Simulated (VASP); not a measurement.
A 71-atom supercell of AlN (wurtzite) holds Zr on the Al site with a neighbouring N vacancy in charge state +0. It is relaxed twice: without spin polarisation (closed shell, 0 μB), and spin-polarised with the total moment held at 2 μB. An open-shell state with zero total moment was not tried. Computed with PBE GGA, VASP's PBE PAW potentials (set 64) (plane waves; VASP). Settings: PREC = Normal, LREAL = Auto, ISYM = 0, EDIFF = 1E-5, 400 eV cut-off, 1×1×1 Γ-centred mesh, Gaussian smearing of 0.050 eV, potentials Al N Zr_sv.

The supercell is sampled at Γ alone, which is coarse: total energies, pressure and levels can be off, energies of defects by several tenths of an eV.

### Question
Which spin state lies lower, and by how much?

### Answer
The closed-shell state with 0 μB lies lower, by 0.04 eV. That is within the error of the method.

The cell is a supercell with a defect, built from AlN (wurtzite).
